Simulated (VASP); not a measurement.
# SiGeF (P1) in VASP: further runs

The runs below take SiGeF through single point, molecular dynamics, with revPBE.

All numbers are computed with VASP 6.6.1; they aren't measurements. Logs are shortened: lines on timing, memory, paths and dates and some standing lists are left out, and cuts for length are marked.

### 1 The structure

The typed cell holds 6 atoms: a = 3.289 Å, b = 3.289 Å, c = 7.444 Å, α = 90.00°, β = 90.00°, γ = 90.00°.

The cell was built by a generator and needn't be a form met in nature.

### 2 Single point, revPBE

Input file INCAR:

```
SYSTEM = SiGeF
PREC     = Accurate       ! precision mode
ENCUT    = 520            ! plane-wave cutoff, eV
EDIFF    = 1E-6           ! SCF threshold, eV
ISMEAR   = -1             ! smearing method
SIGMA    = 0.05           ! smearing width, eV
LREAL    = .FALSE.        ! projectors in reciprocal space
LASPH    = .TRUE.         ! aspherical terms in the spheres
NELM     = 80             ! most SCF steps
ALGO     = Fast           ! electronic algorithm
ISIF     = 2              ! what is computed and relaxed
LWAVE    = .FALSE.        ! write WAVECAR
LCHARG   = .TRUE.         ! write CHGCAR
GGA      = RE             ! functional
LELF     = .TRUE.         ! ELF
LVHAR    = .TRUE.       
NBANDS   = 34             ! bands
```

Input file KPOINTS:

```
regular mesh
0
G
  4 4 2
  0 0 0
```

Input file POSCAR:

```
SiGeF
1.0
    3.2894290000      0.0000000000      0.0000000000
    0.0000000000      3.2894290000      0.0000000000
    0.0000000000      0.0000000000      7.4435250000
Ge Si F
2 2 2
Direct
    0.2516886669      0.2527839938      0.6103745201
    0.7471777017      0.7489615979      0.3875827649
    0.7478653590      0.2391582247      0.0027935689
    0.2482105557      0.7547084920      0.0041136424
    0.2506663011      0.2439237935      0.2532391575
    0.7598416017      0.7551416978      0.7427585720
```

Potentials or basis: VASP PAW PBE potentials, release 64 (Ge_d, Si, F).

Started as:

```bash
> cat potpaw_PBE.64/Ge_d/POTCAR potpaw_PBE.64/Si/POTCAR potpaw_PBE.64/F/POTCAR > POTCAR
> mpirun -np 1 vasp_std > vasp.out
```

OUTCAR:

```text
SYSTEM = SiGeF
   PREC = Accurate
   ENCUT = 520
   EDIFF = 1E-6
   ISMEAR = -1
   LREAL = .FALSE.
   LASPH = .TRUE.
   NELM = 80
   ISIF = 2
   GGA = RE

 ion  position               nearest neighbor table
   1  0.252  0.253  0.610-   2 2.84   2 2.86   2 2.86   2 2.87
   2  0.747  0.749  0.388-   1 2.84   1 2.86   1 2.86   1 2.87
   3  0.748  0.239  0.003-   4 2.29   4 2.29   4 2.36   4 2.36   5 2.48   5 2.49   6 2.51
   4  0.248  0.755  0.004-   3 2.29   3 2.29   3 2.36   3 2.36   5 2.46   5 2.50   6 2.52
   5  0.251  0.244  0.253-   4 2.46   3 2.48   3 2.49   4 2.50
   6  0.760  0.755  0.743-   3 2.51   4 2.52

  LATTYP: Found a simple tetragonal cell.
 ALAT       =     3.2894290000
 C/A-ratio  =     2.2628623387

  Lattice vectors:

 A1 = (   3.2894290000,   0.0000000000,   0.0000000000)
 A2 = (   0.0000000000,   3.2894290000,   0.0000000000)
 A3 = (   0.0000000000,   0.0000000000,   7.4435250000)

Analysis of symmetry for initial positions (statically):
=====================================================================
 Subroutine PRICEL returns:
 Original cell was already a primitive cell.

 Routine SETGRP: Setting up the symmetry group for a
 simple tetragonal supercell.

 Subroutine GETGRP returns: Found  1 space group operations
 (whereof  1 operations were pure point group operations)
 out of a pool of 16 trial point group operations.

The static configuration has the point symmetry C_1 .

Analysis of symmetry for dynamics (positions and initial velocities):
=====================================================================
 Subroutine PRICEL returns:
 Original cell was already a primitive cell.

 Routine SETGRP: Setting up the symmetry group for a
 simple tetragonal supercell.

 Subroutine GETGRP returns: Found  1 space group operations
 (whereof  1 operations were pure point group operations)
 out of a pool of 16 trial point group operations.

The dynamic configuration has the point symmetry C_1 .

 Subroutine INISYM returns: Found  1 space group operations
 (whereof  1 operations are pure point group operations),
 and found     1 'primitive' translations

----------------------------------------------------------------------------------------

                                     Primitive cell

  volume of cell :      80.5415

  direct lattice vectors                    reciprocal lattice vectors
     3.289429000  0.000000000  0.000000000     0.304004130  0.000000000  0.000000000
     0.000000000  3.289429000  0.000000000     0.000000000  0.304004130  0.000000000
     0.000000000  0.000000000  7.443525000     0.000000000  0.000000000  0.134344951

  length of vectors
     3.289429000  3.289429000  7.443525000     0.304004130  0.304004130  0.134344951

  position of ions in fractional coordinates (direct lattice)
     0.251688667  0.252783994  0.610374520
     0.747177702  0.748961598  0.387582765
     0.747865359  0.239158225  0.002793569
     0.248210556  0.754708492  0.004113642
     0.250666301  0.243923794  0.253239157
     0.759841602  0.755141698  0.742758572

  ion indices of the primitive-cell ions
   primitive index   ion index
                 1           1
                 2           2
                 3           3
                 4           4
                 5           5
                 6           6

----------------------------------------------------------------------------------------

 KPOINTS: regular mesh

Automatic generation of k-mesh.
 Grid dimensions read from file:
 generate k-points for:    4    4    2

 Generating k-lattice:

  Cartesian coordinates                     Fractional coordinates (reciprocal lattice)
     0.076001032  0.000000000  0.000000000     0.250000000  0.000000000  0.000000000
     0.000000000  0.076001032  0.000000000     0.000000000  0.250000000  0.000000000
     0.000000000  0.000000000  0.067172475     0.000000000  0.000000000  0.500000000

  Length of vectors
     0.076001032  0.076001032  0.067172475

  Shift w.r.t. Gamma in fractional coordinates (k-lattice)
     0.000000000  0.000000000  0.000000000

 Subroutine IBZKPT returns following result:
 ===========================================

 Found     20 irreducible k-points:

 Following reciprocal coordinates:
            Coordinates               Weight
  0.000000  0.000000  0.000000      1.000000
  0.250000  0.000000  0.000000      2.000000
  0.000000  0.250000  0.000000      2.000000
  0.500000  0.000000  0.000000      1.000000
  0.000000  0.500000  0.000000      1.000000
  0.250000  0.250000  0.000000      2.000000
[... 12 lines left out ...]
 -0.250000  0.500000  0.500000      2.000000
  0.500000  0.500000  0.500000      1.000000
   k-points           NKPTS =     20   k-points in BZ     NKDIM =     20   number of bands    NBANDS=     34
   number of dos      NEDOS =    301   number of ions     NIONS =      6
   total plane-waves  NPLWV =  32256
   dimension x,y,z NGX =    24 NGY =   24 NGZ =   56
   dimension x,y,z NGXF=    48 NGYF=   48 NGZF=  112
   ions per type =               2   2   2
   NGX,Y,Z   is equivalent  to a cutoff of  12.13, 12.13, 12.51 a.u.
   NGXF,Y,Z  is equivalent  to a cutoff of  24.26, 24.26, 25.01 a.u.
 SYSTEM =  SiGeF
   PREC   = accura    normal or accurate (medium, high low for compatibility)
   ISTART =      0    job   : 0-new  1-cont  2-samecut
   ICHARG =      2    charge: 1-file 2-atom 10-const
   ISPIN  =      1    spin polarized calculation?
   LNONCOLLINEAR =      F non collinear calculations
   LSORBIT =      F    spin-orbit coupling
   LASPH  =      T    aspherical Exc in radial PAW
   ENCUT  =  520.0 eV  38.22 Ry    6.18 a.u.   6.12  6.12 13.84*2*pi/ulx,y,z
   NELM   =     80;   NELMIN=  2; NELMDL= -5     # of ELM steps
   EDIFF  = 0.1E-05   stopping-criterion for ELM
   LREAL  =      F    real-space projection
   EDIFFG = 0.1E-04   stopping-criterion for IOM
   NSW    =      0    number of steps for IOM
   IBRION =     -1    ionic relax: 0-MD 1-quasi-New 2-CG
   NFREE  =      0    steps in history (QN), initial steepest desc. (CG)
   ISIF   =      2    stress and relaxation
   ISYM   =      2    0-nonsym 1-usesym 2-fastsym
   POTIM  = 0.5000    time-step for ionic-motion
   TEBEG  =    0.0;   TEEND  =   0.0 temperature during run
   PSTRESS=    0.0 pullay stress
   NELECT =      50.0000    total number of electrons
   NUPDOWN=      -1.0000    fix difference up-down
   EMIN   =  10.00;   EMAX   =-10.00  energy-range for DOS
   EFERMI =   0.00;   METHOD = LEGACY
   ISMEAR =    -1;   SIGMA  =   0.05  broadening in eV -4-tet -1-fermi 0-gaus
   EFERMI_NEDOS =   21; number of points for ismear=-14 and -15
   IALGO  =     68    algorithm
   IMIX   =      4    mixing-type and parameters
     AMIX     =   0.40;   BMIX     =  1.00
     AMIX_MAG =   1.60;   BMIX_MAG =  1.00
  volume/ion in A,a.u.               =      13.42        90.59
  Fermi-wavevector in a.u.,A,eV,Ry     =   1.396556  2.639108 26.536366  1.950368
  Thomas-Fermi vector in A             =   2.519898
   LORBIT       =      0    0 simple, 1 ext, 2 COOP (PROOUT), +10 PAW based schemes
   GGA     = RE    functional components
   LHFCALC =     F    Hartree Fock is set to
   AEXX    =    0.0000 exact exchange contribution
   IVDW    =     0    specifies the selected vdW correction
   LEPSILON=     F    determine dielectric tensor
   LRPA    =     F    only Hartree local field effects (RPA)
 non-spin polarized calculation
 RMM-DIIS sequential band-by-band and
  energy-cutoff  :      520.00
  volume of cell :       80.54
 maximum number of plane-waves:      2200
   NGX = 13   NGY = 13   NGZ = 27

 number of electron      50.0000025 magnetization

 Free energy of the ion-electron system (eV)
  ---------------------------------------------------
  ext. energy  EPLUGINS =         0.00000000
  ---------------------------------------------------
  free energy    TOTEN  =       -22.47071552 eV

  energy without entropy =      -22.44783375  energy(sigma->0) =      -22.45927463

 E-fermi :   7.3872     XC(G=0): -11.2322

 val. band max:        7.2970492745   @ k =   0.2500   0.0000   0.5000
 cond. band min:       7.4654881355   @ k =   0.2500   0.2500   0.0000
 fundamental gap:      0.1684388610
 Fermi energy:         7.3872147414

 k-point     1 :       0.0000    0.0000    0.0000
  band No.  band energies     occupation
      1     -17.3304      2.00000
      2     -17.2596      2.00000
      3     -17.2592      2.00000
      4     -17.2536      2.00000
      5     -17.2218      2.00000
      6     -17.2164      2.00000
[... 26 lines left out ...]
     33      14.5551      0.00000
     34      14.5722      0.00000

 k-point     2 :       0.2500    0.0000    0.0000
  band No.  band energies     occupation
      1     -17.3258      2.00000
      2     -17.2605      2.00000
      3     -17.2572      2.00000
      4     -17.2419      2.00000
      5     -17.2360      2.00000
      6     -17.2262      2.00000
[... 26 lines left out ...]
     33      14.0471      0.00000
     34      15.1346      0.00000

 k-point     3 :       0.0000    0.2500    0.0000
  band No.  band energies     occupation
      1     -17.3258      2.00000
      2     -17.2604      2.00000
      3     -17.2575      2.00000
      4     -17.2421      2.00000
      5     -17.2358      2.00000
      6     -17.2262      2.00000
[... 26 lines left out ...]
     33      14.0518      0.00000
     34      15.0753      0.00000

 k-point     4 :       0.5000    0.0000    0.0000
  band No.  band energies     occupation
      1     -17.3048      2.00000
      2     -17.2990      2.00000
      3     -17.2623      2.00000
      4     -17.2557      2.00000
      5     -17.2334      2.00000
      6     -17.2189      2.00000
[... 26 lines left out ...]
     33      13.0542      0.00000
     34      13.1096      0.00000

 k-point     5 :       0.0000    0.5000    0.0000
  band No.  band energies     occupation
      1     -17.3048      2.00000
      2     -17.2993      2.00000
      3     -17.2619      2.00000
      4     -17.2557      2.00000
      5     -17.2334      2.00000
      6     -17.2190      2.00000
[... 473 lines left out ...]
 k-point    18 :       0.5000    0.2500    0.5000
  band No.  band energies     occupation
      1     -17.3341      2.00000
      2     -17.3266      2.00000
      3     -17.2490      2.00000
      4     -17.2428      2.00000
      5     -17.2178      2.00000
      6     -17.2156      2.00000
[... 26 lines left out ...]
     33      15.9148      0.00000
     34      16.0048      0.00000

 k-point    19 :      -0.2500    0.5000    0.5000
  band No.  band energies     occupation
      1     -17.3340      2.00000
      2     -17.3268      2.00000
      3     -17.2487      2.00000
      4     -17.2431      2.00000
      5     -17.2172      2.00000
      6     -17.2163      2.00000
[... 26 lines left out ...]
     33      15.9557      0.00000
     34      16.9299      0.00000

 k-point    20 :       0.5000    0.5000    0.5000
  band No.  band energies     occupation
      1     -17.3445      2.00000
      2     -17.3366      2.00000
      3     -17.2833      2.00000
      4     -17.2832      2.00000
      5     -17.2200      2.00000
      6     -17.1997      2.00000
[... 26 lines left out ...]
     33      14.2827      0.00000
     34      14.3238      0.00000

------------------------ aborting loop because EDIFF is reached ----------------------------------------

  FORCE on cell =-STRESS in cart. coord.  units (eV):
  Direction    XX          YY          ZZ          XY          YZ          ZX
  --------------------------------------------------------------------------------------
  -------------------------------------------------------------------------------------
  Total       10.4326675     10.1830819     10.4540040      0.0060505     -0.2936981     -0.1590023
  in kB      207.5325695    202.5676696    207.9570075      0.1203597     -5.8424110     -3.1629650
  external PRESSURE =     206.0190822 kB  Pullay stress =       0.0000000 kB

 VOLUME and BASIS-vectors are now :
 -----------------------------------------------------------------------------
  energy-cutoff  :      520.00
  volume of cell :       80.54
      direct lattice vectors                 reciprocal lattice vectors
     3.289429000  0.000000000  0.000000000     0.304004130  0.000000000  0.000000000
     0.000000000  3.289429000  0.000000000     0.000000000  0.304004130  0.000000000
     0.000000000  0.000000000  7.443525000     0.000000000  0.000000000  0.134344951

 POSITION                                       TOTAL-FORCE (eV/Angst)
 -----------------------------------------------------------------------------------
      0.82791      0.83151      4.54334        -0.003256      0.008929     -1.220226
      2.45779      2.46366      2.88498         0.016694     -0.014900      1.268983
      2.46005      0.78669      0.02079        -0.004795      0.681349     -0.181354
      0.81647      2.48256      0.03062        -0.037646     -0.695045     -0.139077
      0.82455      0.80237      1.88499         0.006440      0.006913      0.044110
      2.49945      2.48398      5.52874         0.022563      0.012754      0.227564
 -----------------------------------------------------------------------------------
    total drift:                                0.000116     -0.000849      0.002668

  FREE ENERGIE OF THE ION-ELECTRON SYSTEM (eV)
  ---------------------------------------------------
  free  energy   TOTEN  =       -22.4707155224 eV

  energy  without entropy=      -22.4478337470  energy(sigma->0) =      -22.45927463
```

Wall time 75 s (1 thread of Intel Xeon Platinum 8488C (Sapphire Rapids), shared host); peak memory 0.19 GiB.

What came out:

```
Free energy            : -22.4707 eV
Pressure               : 20.6 GPa
Largest force          : 1.269 eV/Å
Band gap on the k mesh : none (metal or under the smearing width)
```

Forces in eV/Å, atoms in the order of the input:
```
Ge  -0.003  0.009 -1.220
Ge   0.017 -0.015  1.269
Si  -0.005  0.681 -0.181
Si  -0.038 -0.695 -0.139
F    0.006  0.007  0.044
F    0.023  0.013  0.228
```

Stress tensor (GPa, compression positive):
```
20.75  0.01 -0.32
 0.01 20.26 -0.58
-0.32 -0.58 20.80
```

Caveat: the k mesh is coarse (spacing up to 0.48 Å⁻¹), so the values aren't converged; so large a pressure means that the cell lies far from this level's equilibrium, or that cutoff or potentials fall short; the potentials were made for another functional, which shifts forces and pressure.

(Part 1 of 2 ends here.)
